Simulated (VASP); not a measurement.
# Cd4Te3Se (P1) in VASP: relaxation of cell and atoms with PBE

Aim: the relaxation of cell and atoms of Cd4Te3Se with PBE.

Everything below comes from runs of VASP 6.6.1. Logs are shortened: lines on timing, memory, paths and dates and some standing lists are left out, and cuts for length are marked.

## Step 1: The cell of the first run

The typed cell holds 8 atoms: a = 4.741 Å, b = 4.645 Å, c = 15.029 Å, α = 90.22°, β = 89.44°, γ = 120.91°.

## Step 2: Relaxation of cell and atoms, PBE

Input file INCAR:

```
SYSTEM = Cd4Te3Se
PREC = Accurate
ENCUT = 500
EDIFF = 1E-7
ISMEAR = 0
SIGMA = 0.1
LREAL = .FALSE.
LASPH = .TRUE.
NELM = 120
ALGO = Normal
ISIF = 3
LWAVE = .FALSE.
LCHARG = .FALSE.
GGA = PE
IBRION = 2
NSW = 80
EDIFFG = -0.025
GGA_COMPAT = .FALSE.
NELMIN = 4
```

Input file KPOINTS:

```
regular mesh
0
G
  3 3 1
  0 0 0
```

Input file POSCAR:

```
Cd4Te3Se
1.0
    4.7405118905     -0.0089199727      0.0228894153
   -2.3779809189      3.9895588715     -0.0086585052
    0.0749210836      0.0105305587     15.0292702308
Cd Te Se
4 3 1
Direct
    0.7158691975      0.3369692844      0.2354448617
    0.6736147622      0.3649494438      0.7680749480
    0.3311329428      0.6514774933      0.4863041457
    0.3074068784      0.6472509817      0.0166814189
    0.6837556477      0.3748615876      0.4288590253
    0.6421936735      0.2883661387      0.9425193799
    0.3433421827      0.6993409475      0.6871211353
    0.3026847152      0.6367841230      0.1867140853
```

Potentials or basis: VASP PAW PBE potentials, release 64 (Cd, Te, Se).

Command:

```
$ cat potpaw_PBE.64/Cd/POTCAR potpaw_PBE.64/Te/POTCAR potpaw_PBE.64/Se/POTCAR > POTCAR
$ mpirun -np 1 vasp_std > vasp.out
```

OUTCAR:

```text
SYSTEM = Cd4Te3Se
   PREC = Accurate
   ENCUT = 500
   EDIFF = 1E-7
   ISMEAR = 0
   LREAL = .FALSE.
   LASPH = .TRUE.
   NELM = 120
   ISIF = 3
   GGA = PE
   IBRION = 2
   NSW = 80
   EDIFFG = -0.025
   NELMIN = 4

 ion  position               nearest neighbor table
   1  0.716  0.337  0.235-   8 2.49   8 2.90   5 2.92   8 3.02
   2  0.674  0.365  0.768-   6 2.64   7 2.92   7 2.97   7 2.98
   3  0.331  0.651  0.486-   5 2.71   5 2.79   5 3.01   7 3.02
   4  0.307  0.647  0.017-   8 2.56   6 2.79   6 2.94   6 3.03
   5  0.684  0.375  0.429-   3 2.71   3 2.79   1 2.92   3 3.01
   6  0.642  0.288  0.943-   2 2.64   4 2.79   4 2.94   4 3.03
   7  0.343  0.699  0.687-   2 2.92   2 2.97   2 2.98   3 3.02
   8  0.303  0.637  0.187-   1 2.49   4 2.56   1 2.90   1 3.02

  LATTYP: Found a triclinic cell.
 ALAT       =     4.7405755426
 B/A-ratio  =     0.9764546032
 C/A-ratio  =     3.1703873348
 COS(alpha) =     0.0062210352
 COS(beta)  =     0.0098119061
 COS(gamma) =     0.5087707662

  Lattice vectors:

 A1 = (   4.7405118905,  -0.0089199727,   0.0228894153)
 A2 = (   2.3625309716,   3.9806388988,   0.0142309101)
 A3 = (   0.0749210836,   0.0105305587,  15.0292702308)

Analysis of symmetry for initial positions (statically):
=====================================================================
 Subroutine PRICEL returns:
 Original cell was already a primitive cell.

 Routine SETGRP: Setting up the symmetry group for a
 triclinic supercell.

 Subroutine GETGRP returns: Found  1 space group operations
 (whereof  1 operations were pure point group operations)
 out of a pool of  2 trial point group operations.

The static configuration has the point symmetry C_1 .

Analysis of symmetry for dynamics (positions and initial velocities):
=====================================================================
 Subroutine PRICEL returns:
 Original cell was already a primitive cell.

 Routine SETGRP: Setting up the symmetry group for a
 triclinic supercell.

 Subroutine GETGRP returns: Found  1 space group operations
 (whereof  1 operations were pure point group operations)
 out of a pool of  2 trial point group operations.

The dynamic configuration has the point symmetry C_1 .

 Subroutine INISYM returns: Found  1 space group operations
 (whereof  1 operations are pure point group operations),
[... 87 lines left out ...]
   NELM   =    120;   NELMIN=  4; NELMDL= -5     # of ELM steps
   EDIFF  = 0.1E-06   stopping-criterion for ELM
   LREAL  =      F    real-space projection
   EDIFFG = -.3E-01   stopping-criterion for IOM
   NSW    =     80    number of steps for IOM
   IBRION =      2    ionic relax: 0-MD 1-quasi-New 2-CG
   NFREE  =      1    steps in history (QN), initial steepest desc. (CG)
   ISIF   =      3    stress and relaxation
   ISYM   =      2    0-nonsym 1-usesym 2-fastsym
   POTIM  = 0.5000    time-step for ionic-motion
   TEBEG  =    0.0;   TEEND  =   0.0 temperature during run
   PSTRESS=    0.0 pullay stress
   NELECT =      72.0000    total number of electrons
   NUPDOWN=      -1.0000    fix difference up-down
   EMIN   =  10.00;   EMAX   =-10.00  energy-range for DOS
   EFERMI =   0.00;   METHOD = LEGACY
   ISMEAR =     0;   SIGMA  =   0.10  broadening in eV -4-tet -1-fermi 0-gaus
   EFERMI_NEDOS =   21; number of points for ismear=-14 and -15
   IALGO  =     38    algorithm
   IMIX   =      4    mixing-type and parameters
     AMIX     =   0.40;   BMIX     =  1.00
     AMIX_MAG =   1.60;   BMIX_MAG =  1.00
  volume/ion in A,a.u.               =      35.49       239.50
  Fermi-wavevector in a.u.,A,eV,Ry     =   1.036229  1.958189 14.609530  1.073770
  Thomas-Fermi vector in A             =   2.170610
   LORBIT       =      0    0 simple, 1 ext, 2 COOP (PROOUT), +10 PAW based schemes
   GGA     = PE    functional components
   LHFCALC =     F    Hartree Fock is set to
   AEXX    =    0.0000 exact exchange contribution
   IVDW    =     0    specifies the selected vdW correction
   LEPSILON=     F    determine dielectric tensor
   LRPA    =     F    only Hartree local field effects (RPA)
 conjugate gradient relaxation of ions
 non-spin polarized calculation
 Gauss-broadening in eV      SIGMA  =   0.10
  energy-cutoff  :      500.00
  volume of cell :      283.92
 maximum number of plane-waves:      7237
 NGX is ok and might be reduce to    36
   NGX = 17   NGY = 17   NGZ = 55

--------------------------------------- Ionic step        1  -------------------------------------------

 number of electron      72.0000000 magnetization

 Free energy of the ion-electron system (eV)
  ---------------------------------------------------
  ext. energy  EPLUGINS =         0.00000000
  ---------------------------------------------------
  free energy    TOTEN  =       -18.78163386 eV

  energy without entropy =      -18.76621354  energy(sigma->0) =      -18.77392370

------------------------ aborting loop because EDIFF is reached ----------------------------------------

  FORCE on cell =-STRESS in cart. coord.  units (eV):
  Direction    XX          YY          ZZ          XY          YZ          ZX
  --------------------------------------------------------------------------------------
  -------------------------------------------------------------------------------------
  Total        0.6854634      0.2166539      2.5134852      0.9764326     -0.6794782     -1.0143335
  in kB        3.8681638      1.2226079     14.1839418      5.5101429     -3.8343884     -5.7240231
  external PRESSURE =       6.4249045 kB  Pullay stress =       0.0000000 kB
[... 107 lines left out ...]
  FREE ENERGIE OF THE ION-ELECTRON SYSTEM (eV)
  ---------------------------------------------------
  free  energy   TOTEN  =       -19.1929224703 eV

  energy  without entropy=      -19.1821592008  energy(sigma->0) =      -19.18754084

[... ionic steps 4 to 26 ...]

--------------------------------------- Ionic step       27  -------------------------------------------

 number of electron      72.0000003 magnetization

------------------------ aborting loop because EDIFF is reached ----------------------------------------
[... 79 lines left out ...]
--------------------------------------- Ionic step       29  -------------------------------------------

 number of electron      72.0000010 magnetization

 Free energy of the ion-electron system (eV)
  ---------------------------------------------------
  ext. energy  EPLUGINS =         0.00000000
  ---------------------------------------------------
  free energy    TOTEN  =       -19.37243402 eV

  energy without entropy =      -19.37083881  energy(sigma->0) =      -19.37163642

 E-fermi :   1.7238     XC(G=0):  -8.3049

 val. band max:        1.5615268041   @ k =   0.0000   0.0000   0.0000
 cond. band min:       1.8690472168   @ k =   0.0000   0.0000   0.0000
 fundamental gap:      0.3075204127
 Fermi energy:         1.7237649859

 k-point     1 :       0.0000    0.0000    0.0000
  band No.  band energies     occupation
      1     -10.7134      2.00000
      2      -9.2193      2.00000
      3      -9.0833      2.00000
      4      -8.9734      2.00000
      5      -6.5790      2.00000
      6      -6.5735      2.00000
[... 254 lines left out ...]
  FREE ENERGIE OF THE ION-ELECTRON SYSTEM (eV)
  ---------------------------------------------------
  free  energy   TOTEN  =       -19.3724340241 eV

  energy  without entropy=      -19.3708388141  energy(sigma->0) =      -19.37163642

 reached required accuracy - stopping structural energy minimisation
```

OSZICAR:

```text
N       E                     dE             d eps       ncg     rms          rms(c)
DAV:   1     0.464066649491E+03    0.46407E+03   -0.31694E+04   430   0.141E+03
DAV:   2     0.101809238048E+02   -0.45389E+03   -0.44364E+03   477   0.336E+02
DAV:   3    -0.196141205251E+02   -0.29795E+02   -0.29646E+02   505   0.827E+01
[... 315 lines left out ...]
DAV:   4    -0.193724349909E+02    0.90346E-04   -0.12062E-04   451   0.672E-02    0.193E-02
DAV:   5    -0.193724334885E+02    0.15024E-05   -0.24448E-05   492   0.309E-02    0.107E-02
DAV:   6    -0.193724337578E+02   -0.26931E-06   -0.74921E-07   459   0.519E-03    0.714E-03
DAV:   7    -0.193724339432E+02   -0.18538E-06   -0.21158E-07   340   0.289E-03    0.249E-03
DAV:   8    -0.193724340241E+02   -0.80932E-07   -0.71435E-08   242   0.206E-03
  29 F= -.19372434E+02 E0= -.19371636E+02  d E =-.234518E-03
```

Wall time 27 min (1 thread of Intel Xeon 8259CL, shared host); peak memory 0.43 GiB.

What came out:

| Property | Result |
| --- | --- |
| Free energy | -19.3724 eV |
| Relaxed volume | 35.02 Å³/atom |
| Relaxed cell | a = 4.653 Å, b = 4.650 Å, c = 14.951 Å, α = 90.00°, β = 89.96°, γ = 119.99° |
| Space group after relaxing (to 0.1 Å) | P3m1 (No. 156) |
| Energy gained by relaxing | 73.9 meV/atom |
| Ionic steps | 29 |
| Pressure after relaxing | 0.0 GPa |
| Largest force after relaxing | 0.014 eV/Å |
| Band gap on the k mesh | 0.31 eV |

Forces on the atoms (eV/Å):
```
Cd  -0.002 -0.001  0.008
Cd   0.000 -0.007  0.002
Cd   0.001  0.001 -0.012
Cd   0.001  0.005 -0.006
Te  -0.002 -0.006 -0.002
Te  -0.003 -0.001  0.014
Te   0.001  0.003 -0.008
Se   0.004  0.006  0.005
```

The path:
| step | energy change (eV) | largest force (eV/Å) | pressure (GPa) | volume (Å³) |
| --- | --- | --- | --- | --- |
| 1 | 0.0000 | 1.4999 | 0.64 | 283.92 |
| 2 | -0.3646 | 0.6595 | -0.80 | 289.76 |
| 3 | -0.4113 | 0.4535 | -1.36 | 293.43 |
| 4 | -0.5246 | 0.3492 | -0.03 | 280.71 |
| 5 | -0.5281 | 0.3617 | 0.29 | 278.24 |
| 6 | -0.5562 | 0.2189 | 0.14 | 279.21 |
| 7 | -0.5641 | 0.1958 | 0.03 | 280.08 |
| 8 | -0.5729 | 0.1497 | -0.09 | 280.77 |
| 9 | -0.5741 | 0.1279 | -0.14 | 281.13 |
| 10 | -0.5789 | 0.0957 | 0.06 | 279.53 |
| 11 | -0.5795 | 0.0904 | 0.17 | 278.73 |
| 12 | -0.5819 | 0.0619 | -0.02 | 280.23 |
| 13 | -0.5819 | 0.0635 | -0.03 | 280.32 |
| 14 | -0.5830 | 0.0446 | -0.03 | 280.33 |
| 15 | -0.5836 | 0.0490 | -0.03 | 280.36 |
| 16 | -0.5846 | 0.0341 | 0.04 | 279.86 |
| 17 | -0.5848 | 0.0345 | 0.09 | 279.54 |
| 18 | -0.5854 | 0.0356 | 0.02 | 280.05 |
| 19 | -0.5857 | 0.0466 | -0.05 | 280.70 |
| 20 | -0.5865 | 0.0457 | -0.04 | 280.62 |
| 21 | -0.5872 | 0.0628 | -0.02 | 280.44 |
| 22 | -0.5882 | 0.0373 | 0.02 | 280.16 |
| 23 | -0.5888 | 0.0551 | 0.08 | 279.72 |
| 24 | -0.5895 | 0.0457 | 0.01 | 280.25 |
| 25 | -0.5897 | 0.0417 | -0.08 | 280.97 |
| 26 | -0.5897 | 0.0401 | -0.06 | 280.79 |
| 27 | -0.5903 | 0.0253 | -0.04 | 280.58 |
| 28 | -0.5906 | 0.0258 | -0.01 | 280.32 |
| 29 | -0.5908 | 0.0140 | 0.02 | 280.13 |

Final structure:
```
CELL_PARAMETERS angstrom
4.65302 0.00208 0.00157
-2.32612 4.02589 0.00044
0.00570 0.00205 14.95059
ATOMIC_POSITIONS crystal
Cd 0.66520 0.33132 0.23911
Cd 0.66730 0.33566 0.75348
Cd 0.33472 0.66896 0.49668
Cd 0.33255 0.66398 0.01083
Te 0.66845 0.33585 0.43028
Te 0.66652 0.33138 0.94398
Te 0.33372 0.66847 0.68730
Se 0.33155 0.66438 0.19005
```

Levels at points of the mesh, in eV from the valence-band top:
```tsv
k point	band 32	band 33	band 34	band 35	band 36	band 37	band 38	band 39	band 40	band 41
(0.00, 0.00, 0.00)	-0.31	-0.30	-0.16	0.00	0.00	0.31	1.48	1.86	2.06	4.67
```

Caveat: the k points lie up to 0.52 Å⁻¹ apart in the final cell; semilocal functionals underestimate gaps, and a narrow one can read as zero; spin-orbit coupling is left out, which moves the levels of the heavy elements.
